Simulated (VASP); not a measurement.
These are PBE GGA, VASP's PBE PAW potentials (set 64) (plane waves; VASP) values and carry that method's errors.

VASP input:

### POSCAR
```
Ga32As31Si
1.0
 11.5222104216   0.0000000000   0.0000000000
  0.0000000000  11.5222104216   0.0000000000
  0.0000000000   0.0000000000  11.5222104216
Ga As Si
32 31 1
Cartesian
  5.7611052108   0.0000000000   0.0000000000
  8.6416578162   2.8805526054   0.0000000000
  8.6416578162   0.0000000000   2.8805526054
  0.0000000000   0.0000000000   0.0000000000
  2.8805526054   2.8805526054   0.0000000000
  5.7611052108   5.7611052108   0.0000000000
  8.6416578162   8.6416578162   0.0000000000
  2.8805526054   0.0000000000   2.8805526054
  5.7363324584   2.8366414615   2.9241065608
  8.6305504054   5.7487418790   2.8960038896
  5.7611052108   0.0000000000   5.7611052108
  8.6691498103   2.8613796473   5.8098672053
  8.6416578162   0.0000000000   8.6416578162
  0.0000000000   5.7611052108   0.0000000000
  2.8805526054   8.6416578162   0.0000000000
  0.0000000000   2.8805526054   2.8805526054
  2.8805526054   5.7611052108   2.8805526054
  5.7611052108   8.6416578162   2.8805526054
  0.0000000000   0.0000000000   5.7611052108
  2.8805526054   2.8805526054   5.7611052108
  5.7556897719   5.7330140618   5.8004305150
  8.6416578162   8.6416578162   5.7611052108
  2.8805526054   0.0000000000   8.6416578162
  5.7611052108   2.8805526054   8.6416578162
  8.6416578162   5.7611052108   8.6416578162
  0.0000000000   8.6416578162   2.8805526054
  0.0000000000   5.7611052108   5.7611052108
  2.8805526054   8.6416578162   5.7611052108
  0.0000000000   2.8805526054   8.6416578162
  2.8805526054   5.7611052108   8.6416578162
  5.7611052108   8.6416578162   8.6416578162
  0.0000000000   8.6416578162   8.6416578162
  7.2013815135   1.4402763027   1.4402763027
 10.0819341189   4.3208289081   1.4402763027
 10.0819341189   1.4402763027   4.3208289081
  1.4402763027   1.4402763027   1.4402763027
  4.3208289081   4.3208289081   1.4402763027
  7.2013815135   7.2013815135   1.4402763027
 10.0819341189  10.0819341189   1.4402763027
  4.3208289081   1.4402763027   4.3208289081
 10.0819341189   7.2013815135   4.3208289081
  7.2013815135   1.4402763027   7.2013815135
 10.0819341189   4.3208289081   7.2013815135
 10.0819341189   1.4402763027  10.0819341189
  1.4402763027   7.2013815135   1.4402763027
  4.3208289081  10.0819341189   1.4402763027
  1.4402763027   4.3208289081   4.3208289081
  4.3208289081   7.2013815135   4.3208289081
  7.2013815135  10.0819341189   4.3208289081
  1.4402763027   1.4402763027   7.2013815135
  4.3208289081   4.3208289081   7.2013815135
  7.2013815135   7.2013815135   7.2013815135
 10.0819341189  10.0819341189   7.2013815135
  4.3208289081   1.4402763027  10.0819341189
  7.2013815135   4.3208289081  10.0819341189
 10.0819341189   7.2013815135  10.0819341189
  1.4402763027  10.0819341189   4.3208289081
  1.4402763027   7.2013815135   7.2013815135
  4.3208289081  10.0819341189   7.2013815135
  1.4402763027   4.3208289081  10.0819341189
  4.3208289081   7.2013815135  10.0819341189
  7.2013815135  10.0819341189  10.0819341189
  1.4402763027  10.0819341189  10.0819341189
  7.2061401864   4.3684732482   4.3613409999
```

KPOINTS:
```
Automatic
0
G
  1 1 1
0 0 0
```

### INCAR
```
# general
SYSTEM =Ga32As31Si
PREC   =Normal
ENCUT  =400   # plane-wave cut-off (eV)
LREAL  =Auto
LASPH  =.TRUE.
ISYM   =0
NELECT =258.0

# electronic loop
EDIFF  =1E-5   # SCF stop (eV)
NELM   =100   # most electronic steps
NELMIN =4
ALGO   =Fast
LMAXMIX=4   # l cut-off of mixed one-centre charges

# smearing
ISMEAR =0   # Gaussian
SIGMA  =0.05

# functional
GGA    =PE   # PBE

# ions
IBRION =2   # conjugate gradients
NSW    =60   # most ionic steps
ISIF   =2   # forces and stress, cell fixed
EDIFFG =-0.03   # ionic stop

# output
LWAVE  =.TRUE.
LCHARG =.FALSE.
```

POTCAR, in this order: Ga As Si (PBE.64 set). Program: vasp_gam.

What VASP printed:

File OSZICAR:
```
       N       E                     dE             d eps       ncg     rms          rms(c)
DAV:   1     0.154719444063E+04    0.15472E+04   -0.93350E+04   324   0.112E+03
DAV:   2    -0.638221273654E+02   -0.16110E+04   -0.15250E+04   416   0.201E+02
DAV:   3    -0.251581500779E+03   -0.18776E+03   -0.18308E+03   392   0.718E+01
DAV:   4    -0.257711401963E+03   -0.61299E+01   -0.60786E+01   376   0.134E+01
DAV:   5    -0.257840839940E+03   -0.12944E+00   -0.12890E+00   392   0.197E+00    0.213E+01
RMM:   6    -0.251620605362E+03    0.62202E+01   -0.88768E+00   324   0.408E+00    0.125E+01
RMM:   7    -0.250820143617E+03    0.80046E+00   -0.12954E+01   326   0.480E+00    0.295E+00
RMM:   8    -0.250720022972E+03    0.10012E+00   -0.21981E+00   324   0.253E+00    0.105E+00
RMM:   9    -0.250659187325E+03    0.60836E-01   -0.22025E-01   326   0.814E-01    0.270E-01
RMM:  10    -0.250671694477E+03   -0.12507E-01   -0.82483E-02   326   0.395E-01    0.351E-01
RMM:  11    -0.250665870630E+03    0.58238E-02   -0.29201E-02   324   0.268E-01    0.751E-02
RMM:  12    -0.250666550666E+03   -0.68004E-03   -0.52134E-03   331   0.108E-01    0.849E-02
RMM:  13    -0.250666577198E+03   -0.26532E-04   -0.65926E-04   340   0.430E-02    0.726E-02
RMM:  14    -0.250666316052E+03    0.26115E-03   -0.75128E-04   326   0.370E-02    0.138E-02
RMM:  15    -0.250666333144E+03   -0.17092E-04   -0.25444E-04   326   0.208E-02    0.828E-03
RMM:  16    -0.250666336777E+03   -0.36332E-05   -0.30662E-05   219   0.879E-03
   1 F= -.25066634E+03 E0= -.25066634E+03  d E =-.250666E+03
       N       E                     dE             d eps       ncg     rms          rms(c)
DAV:   1    -0.250865397827E+03   -0.19906E+00   -0.31999E+00   360   0.310E+00    0.768E-01
RMM:   2    -0.250878390764E+03   -0.12993E-01   -0.22267E-01   325   0.791E-01    0.278E-01
RMM:   3    -0.250879942416E+03   -0.15517E-02   -0.38185E-02   328   0.313E-01    0.135E-01
RMM:   4    -0.250880420801E+03   -0.47839E-03   -0.83243E-03   343   0.131E-01    0.677E-02
RMM:   5    -0.250880522409E+03   -0.10161E-03   -0.12335E-03   341   0.578E-02    0.289E-02
RMM:   6    -0.250880545062E+03   -0.22652E-04   -0.21877E-04   325   0.258E-02    0.896E-03
RMM:   7    -0.250880550254E+03   -0.51924E-05   -0.52828E-05   249   0.122E-02
   2 F= -.25088055E+03 E0= -.25088055E+03  d E =-.214213E+00
       N       E                     dE             d eps       ncg     rms          rms(c)
DAV:   1    -0.250899660871E+03   -0.19116E-01   -0.63110E-01   360   0.137E+00    0.347E-01
RMM:   2    -0.250902251314E+03   -0.25904E-02   -0.44168E-02   324   0.353E-01    0.127E-01
RMM:   3    -0.250902555124E+03   -0.30381E-03   -0.75899E-03   328   0.141E-01    0.598E-02
RMM:   4    -0.250902648212E+03   -0.93087E-04   -0.16422E-03   340   0.588E-02    0.300E-02
RMM:   5    -0.250902668896E+03   -0.20684E-04   -0.25168E-04   328   0.261E-02    0.129E-02
RMM:   6    -0.250902672852E+03   -0.39557E-05   -0.42925E-05   250   0.116E-02
   3 F= -.25090267E+03 E0= -.25090267E+03  d E =-.236336E+00
       N       E                     dE             d eps       ncg     rms          rms(c)
DAV:   1    -0.250925455058E+03   -0.22786E-01   -0.65061E-01   344   0.145E+00    0.321E-01
RMM:   2    -0.250928782099E+03   -0.33270E-02   -0.43316E-02   324   0.369E-01    0.109E-01
RMM:   3    -0.250929274910E+03   -0.49281E-03   -0.63457E-03   329   0.145E-01    0.584E-02
RMM:   4    -0.250929287374E+03   -0.12465E-04   -0.10138E-03   325   0.590E-02    0.251E-02
RMM:   5    -0.250929311198E+03   -0.23824E-04   -0.27215E-04   340   0.283E-02    0.124E-02
RMM:   6    -0.250929313780E+03   -0.25823E-05   -0.50227E-05   245   0.122E-02
   4 F= -.25092931E+03 E0= -.25092931E+03  d E =-.266409E-01
       N       E                     dE             d eps       ncg     rms          rms(c)
DAV:   1    -0.250932844582E+03   -0.35334E-02   -0.29057E-01   352   0.969E-01    0.216E-01
RMM:   2    -0.250934332133E+03   -0.14876E-02   -0.19398E-02   324   0.248E-01    0.733E-02
RMM:   3    -0.250934556314E+03   -0.22418E-03   -0.28734E-03   328   0.979E-02    0.389E-02
RMM:   4    -0.250934564070E+03   -0.77557E-05   -0.46491E-04   326   0.398E-02    0.169E-02
RMM:   5    -0.250934574754E+03   -0.10684E-04   -0.12306E-04   295   0.190E-02    0.841E-03
RMM:   6    -0.250934575729E+03   -0.97459E-06   -0.22244E-05   217   0.819E-03
   5 F= -.25093458E+03 E0= -.25093458E+03  d E =-.319029E-01
       N       E                     dE             d eps       ncg     rms          rms(c)
DAV:   1    -0.250938973496E+03   -0.43987E-02   -0.17859E-01   344   0.762E-01    0.151E-01
RMM:   2    -0.250939932473E+03   -0.95898E-03   -0.11976E-02   325   0.192E-01    0.502E-02
RMM:   3    -0.250940116359E+03   -0.18389E-03   -0.19783E-03   337   0.790E-02    0.302E-02
RMM:   4    -0.250940117704E+03   -0.13457E-05   -0.25022E-04   323   0.306E-02    0.130E-02
RMM:   5    -0.250940122411E+03   -0.47064E-05   -0.66902E-05   262   0.150E-02
   6 F= -.25094012E+03 E0= -.25094012E+03  d E =-.554668E-02
       N       E                     dE             d eps       ncg     rms          rms(c)
DAV:   1    -0.250940614828E+03   -0.49712E-03   -0.63452E-02   360   0.454E-01    0.910E-02
RMM:   2    -0.250940971050E+03   -0.35622E-03   -0.43662E-03   324   0.116E-01    0.307E-02
RMM:   3    -0.250941040264E+03   -0.69213E-04   -0.73403E-04   340   0.481E-02    0.190E-02
RMM:   4    -0.250941040793E+03   -0.52948E-06   -0.92902E-05   292   0.186E-02
   7 F= -.25094104E+03 E0= -.25094104E+03  d E =-.646506E-02
       N       E                     dE             d eps       ncg     rms          rms(c)
DAV:   1    -0.250942481206E+03   -0.14409E-02   -0.33904E-02   352   0.345E-01    0.778E-02
RMM:   2    -0.250942625914E+03   -0.14471E-03   -0.24559E-03   325   0.901E-02    0.297E-02
RMM:   3    -0.250942659995E+03   -0.34080E-04   -0.46124E-04   345   0.370E-02    0.166E-02
RMM:   4    -0.250942657539E+03    0.24556E-05   -0.44047E-05   248   0.133E-02
   8 F= -.25094266E+03 E0= -.25094266E+03  d E =-.161675E-02
       N       E                     dE             d eps       ncg     rms          rms(c)
DAV:   1    -0.250942790845E+03   -0.13085E-03   -0.42874E-03   376   0.123E-01    0.280E-02
RMM:   2    -0.250942807873E+03   -0.17028E-04   -0.31631E-04   325   0.322E-02    0.109E-02
RMM:   3    -0.250942813093E+03   -0.52206E-05   -0.65208E-05   273   0.136E-02    0.607E-03
RMM:   4    -0.250942813073E+03    0.20573E-07   -0.61049E-06   191   0.488E-03
   9 F= -.25094281E+03 E0= -.25094281E+03  d E =-.177228E-02
```

OUTCAR:
```
------------------------ aborting loop because EDIFF is reached ----------------------------------------
  FORCE on cell =-STRESS in cart. coord.  units (eV):
  Direction    XX          YY          ZZ          XY          YZ          ZX
  --------------------------------------------------------------------------------------
  Total       38.6416409     38.6391540     38.6179762      0.0816852      0.0044305      0.0105227
  in kB       40.4723792     40.4697745     40.4475934      0.0855552      0.0046404      0.0110213
  external PRESSURE =      40.4632491 kB  Pullay stress =       0.0000000 kB
  volume of cell :     1529.70
      direct lattice vectors                 reciprocal lattice vectors
    11.522210422  0.000000000  0.000000000     0.086788903  0.000000000  0.000000000
     0.000000000 11.522210422  0.000000000     0.000000000  0.086788903  0.000000000
     0.000000000  0.000000000 11.522210422     0.000000000  0.000000000  0.086788903
  FREE ENERGIE OF THE ION-ELECTRON SYSTEM (eV)
  ---------------------------------------------------
  free  energy   TOTEN  =      -250.9428130728 eV

  energy  without entropy=     -250.9428130728  energy(sigma->0) =     -250.94281307

 reached required accuracy - stopping structural energy minimisation
```
(Selected blocks of OUTCAR.)

File CONTCAR:
```
Ga32As31Si
   1.00000000000000
    11.5222104216000005    0.0000000000000000    0.0000000000000000
     0.0000000000000000   11.5222104216000005    0.0000000000000000
     0.0000000000000000    0.0000000000000000   11.5222104216000005
  Ga              As              Si
    32    31     1
Direct
     0.5006049433987801    0.0007263068359510    0.0009472386015978
     0.7497937690173312    0.2500892707718579    0.0011639781682968
     0.7498529900693882    0.0009529673619957    0.2500635080146744
     0.9999597636949679    0.0000243797267432    0.0000232665990628
     0.2509165406060317    0.2506864887894328    0.0010046908656612
     0.5000128948508211    0.4996906703686578    0.0012172048055336
     0.7494659642368411    0.7492694181855684    0.0008568727651176
     0.2502882786171545    0.0002579302287188    0.2502875890719586
     0.5042829421971236    0.2540782783966552    0.2556214171981025
     0.7452089292302955    0.4952508429771692    0.2548754297896246
     0.5001691525163294    0.0004493113617435    0.5001537943675288
     0.7464425126699786    0.2539623784724292    0.4969305057831193
     0.7495590987460874    0.0003313321617722    0.7496994685313848
     0.9992255730375309    0.4994935944978242    0.0009146997159122
     0.2500284027123836    0.7499645004552911    0.0000203841056141
     0.9990399448482115    0.2501210012726343    0.2501278077247784
     0.2511458577770936    0.4998601230729812    0.2500495270846469
     0.5000584438505520    0.7488746362611785    0.2502679203958172
     0.9993750273280801    0.0004884533890348    0.4994400595283058
     0.2503659664442510    0.2500067071880406    0.5000442485670807
     0.5038231617899345    0.4956898157649715    0.4969045101280018
     0.7499609235215826    0.7491452539883930    0.4998880114534830
     0.2500466086465895    0.9999840356098648    0.7500070642199076
     0.5001268376095196    0.2498587693569990    0.7495989501961937
     0.7499201665695324    0.5000533471917576    0.7494988408138208
     0.9993555051039336    0.7492977360912556    0.2505207139553505
     0.9993172674322289    0.5000656586835219    0.4998330452525512
     0.2507414704361602    0.7492745079397549    0.4993681074095791
     0.9997073719682109    0.2504449009617737    0.7499530211083758
     0.2502450508083242    0.4997082615044599    0.7498271985055494
     0.5005046470793317    0.7494976043769742    0.7497797031066147
     0.0000023370331024    0.7500223736035740    0.7499737938182968
     0.6241472303965796    0.1254686024068126    0.1256409017500838
     0.8744631336289825    0.3756891551337989    0.1255526226243586
     0.8747679571267382    0.1252306248136160    0.3757893066266158
     0.1248828018355205    0.1251272229223915    0.1250408664402858
     0.3755893300471869    0.3740127363904458    0.1257565016803996
     0.6256982448711667    0.6244739076054725    0.1255122248013222
     0.8749404639403805    0.8750646609032753    0.1251325714850305
     0.3749373465032566    0.1248638410484633    0.3745882838054244
     0.8746446724261792    0.6246319431700121    0.3742947510754269
     0.6257196651606087    0.1249814852567444    0.6250816721137843
     0.8751865187583440    0.3744257684806449    0.6252224266873589
     0.8748548425661518    0.1250477794968211    0.8752357683277640
     0.1250997684417970    0.6248660484426238    0.1251428382351866
     0.3751383029809816    0.8748159277134125    0.1251138577610449
     0.1249914440112539    0.3750613467445805    0.3748959498327683
     0.3753943649195564    0.6244840117404170    0.3758976756438971
     0.6250369907558502    0.8749151389428690    0.3749610168445398
     0.1249204160112731    0.1248957532399790    0.6250810906085081
     0.3748756545581827    0.3754452250931302    0.6252306309943977
     0.6243143456477972    0.6248965222401217    0.6250180242999650
     0.8749345065853693    0.8749307431259207    0.6249481144995829
     0.3750132886006918    0.1249688062729158    0.8751653663734592
     0.6249944772121750    0.3749840076202561    0.8751999898379095
     0.8750128614706503    0.6249804072082328    0.8751119272579057
     0.1249466580896791    0.8748543836152043    0.3751133895270181
     0.1249934448433525    0.6250241171062796    0.6249451797081249
     0.3749978664062267    0.8748974410567398    0.6250731269087413
     0.1250437358604868    0.3749994598523859    0.8754504532504321
     0.3750985484301975    0.6248505717567285    0.8752418938007235
     0.6249888469658331    0.8750030178809706    0.8753273753871015
     0.1250094029770586    0.8750165991250060    0.8749983235237766
     0.6250295241228085    0.3746208867447528    0.3766553066355159
```

The cell is charged, with a uniform compensating background, which also shifts the printed pressure, so that it isn't the stress of a real crystal. The supercell is sampled at Γ alone, which is coarse: total energies, pressure and levels can be off, energies of defects by several tenths of an eV.

The cell is a supercell with a defect, built from GaAs (zinc blende): Si_As, charge -3. Si on an As site is a single acceptor: one extra electron fills the valence band, and the other two go into the conduction band of GaAs. This is therefore not a bound charge state of the defect. The run is not spin-polarised, so no state with unpaired spins was tried.
